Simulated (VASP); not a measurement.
All values below come from PBE GGA, VASP's PBE PAW potentials (set 64) (plane waves; VASP).

A VASP calculation is set up with these files.

### KPOINTS
```
Automatic mesh
0
Gamma
5 5 8
0 0 0
```

### INCAR
```
SYSTEM = TiO2
PREC = Accurate
ENCUT = 400
EDIFF = 1E-6
NELM = 100
ALGO = Normal
LREAL = .FALSE.
LASPH = .TRUE.
ISMEAR = -1
SIGMA = 0.02
GGA = PE
LMAXMIX = 4
LWAVE = .FALSE.
LCHARG = .FALSE.
ISIF = 2
```

File POSCAR:
```
TiO2
1
    4.5179630000     0.0000000000     0.0000000000
    0.0000000000     4.5179630000     0.0000000000
    0.0000000000     0.0000000000     2.9065360000
Ti O
2 4
Direct
  0.5000000000   0.5000000000   0.0000000000
  0.0000000000   0.0000000000   0.5000000000
  0.6956800000   0.6956800000   0.5000000000
  0.3043200000   0.3043200000   0.5000000000
  0.8043200000   0.1956800000   0.0000000000
  0.1956800000   0.8043200000   0.0000000000
```

POTCAR, in this order: Ti_sv O (PBE.64 set). Program: vasp_std.

The run wrote:

### OSZICAR
```
       N       E                     dE             d eps       ncg     rms          rms(c)
DAV:   1     0.620085644845E+03    0.62009E+03   -0.21873E+04  1680   0.174E+03
DAV:   2     0.258928238682E+02   -0.59419E+03   -0.57338E+03  1916   0.544E+02
DAV:   3    -0.649657172622E+02   -0.90859E+02   -0.89343E+02  2540   0.200E+02
DAV:   4    -0.700979849036E+02   -0.51323E+01   -0.51284E+01  2260   0.461E+01
DAV:   5    -0.703149699104E+02   -0.21699E+00   -0.21696E+00  2296   0.787E+00    0.345E+01
DAV:   6    -0.536507998464E+02    0.16664E+02   -0.10972E+02  2024   0.105E+02    0.118E+01
DAV:   7    -0.535187129656E+02    0.13209E+00   -0.13598E+01  2104   0.299E+01    0.849E+00
DAV:   8    -0.536369585119E+02   -0.11825E+00   -0.35660E+00  2096   0.179E+01    0.408E+00
DAV:   9    -0.534615855108E+02    0.17537E+00   -0.17568E+00  2116   0.122E+01    0.120E+00
DAV:  10    -0.534633831687E+02   -0.17977E-02   -0.11990E-01  2092   0.273E+00    0.263E-01
DAV:  11    -0.534630218313E+02    0.36134E-03   -0.89751E-03  2164   0.775E-01    0.614E-02
DAV:  12    -0.534630352838E+02   -0.13453E-04   -0.49561E-04  2108   0.184E-01    0.550E-02
DAV:  13    -0.534630195370E+02    0.15747E-04   -0.56364E-05  2176   0.547E-02    0.125E-02
DAV:  14    -0.534630195995E+02   -0.62454E-07   -0.90991E-06  2248   0.290E-02
   1 F= -.53463020E+02 E0= -.53463020E+02  d E =-.257801E-10
```

### OUTCAR
```
------------------------ aborting loop because EDIFF is reached ----------------------------------------
  FORCE on cell =-STRESS in cart. coord.  units (eV):
  Direction    XX          YY          ZZ          XY          YZ          ZX
  --------------------------------------------------------------------------------------
  Total        4.3967271      4.3967271      5.6005645     -0.0000000      0.0000000      0.0000000
  in kB      118.7350804    118.7350804    151.2451082     -0.0000000      0.0000000      0.0000000
  external PRESSURE =     129.5717563 kB  Pullay stress =       0.0000000 kB
  volume of cell :       59.33
      direct lattice vectors                 reciprocal lattice vectors
     4.517963000  0.000000000  0.000000000     0.221338687  0.000000000  0.000000000
     0.000000000  4.517963000  0.000000000     0.000000000  0.221338687  0.000000000
     0.000000000  0.000000000  2.906536000     0.000000000  0.000000000  0.344052164
 POSITION                                       TOTAL-FORCE (eV/Angst)
 -----------------------------------------------------------------------------------
      2.25898      2.25898      0.00000         0.000000      0.000000      0.000000
      0.00000      0.00000      1.45327         0.000000      0.000000      0.000000
      3.14306      3.14306      1.45327         0.205304      0.205304      0.000000
      1.37491      1.37491      1.45327        -0.205304     -0.205304      0.000000
      3.63389      0.88407      0.00000        -0.205304      0.205304      0.000000
      0.88407      3.63389      0.00000         0.205304     -0.205304      0.000000
 -----------------------------------------------------------------------------------
    total drift:                               -0.000000      0.000000      0.000000
  FREE ENERGIE OF THE ION-ELECTRON SYSTEM (eV)
  ---------------------------------------------------
  free  energy   TOTEN  =       -53.4630195995 eV

  energy  without entropy=      -53.4630195995  energy(sigma->0) =      -53.46301960
```
(Selected blocks of OUTCAR.)

File OUTCAR:
```
 val. band max:        5.3862577424   @ k =   0.0000   0.0000   0.0000

 cond. band min:       7.3626130067   @ k =   0.0000   0.0000   0.0000


 Fermi energy:         5.7638208203

 k-point     1 :       0.0000    0.0000    0.0000
  band No.  band energies     occupation
      1     -51.3514      2.00000
      2     -51.3282      2.00000
      3     -27.7253      2.00000
      4     -27.7253      2.00000
      5     -27.5202      2.00000
      6     -27.5202      2.00000
      7     -27.4658      2.00000
      8     -27.4236      2.00000
      9     -13.0540      2.00000
     10     -11.8220      2.00000
     11     -10.9522      2.00000
     12     -10.9522      2.00000
     13      -0.6022      2.00000
     14      -0.2424      2.00000
     15       0.1216      2.00000
     16       1.3757      2.00000
     17       1.3757      2.00000
     18       2.7411      2.00000
     19       2.7411      2.00000
     20       3.3618      2.00000
     21       4.6930      2.00000
     22       4.9322      2.00000
     23       4.9322      2.00000
     24       5.3863      2.00000
     25       7.3626      0.00000
     26       7.6933      0.00000
     27       7.9406      0.00000
     28       8.0517      0.00000

 k-point     2 :       0.2000    0.0000    0.0000
  band No.  band energies     occupation
      1     -51.3493      2.00000
      2     -51.3308      2.00000
      3     -27.7093      2.00000
      4     -27.7077      2.00000
      5     -27.5399      2.00000
      6     -27.5382      2.00000
      7     -27.4618      2.00000
      8     -27.4276      2.00000
      9     -12.9013      2.00000
     10     -11.8213      2.00000
     11     -11.1085      2.00000
     12     -11.0201      2.00000
     13      -0.3394      2.00000
     14      -0.0666      2.00000
     15       0.4084      2.00000
     16       1.3919      2.00000
     17       1.4042      2.00000
     18       2.4847      2.00000
     19       2.6702      2.00000
     20       3.3782      2.00000
...
```

At this cut-off the stress carries a Pulay error, which pulls relaxed volumes low.

The structure is rutile TiO2, from a computed database's entry whose cell was scaled. It is compressed, not at equilibrium, as the large positive external pressure shows, and was not relaxed at this level. The run is one of a series of settings (KPOINTS 5×5×8 Γ-centred mesh against the base run), some of them coarse on purpose.
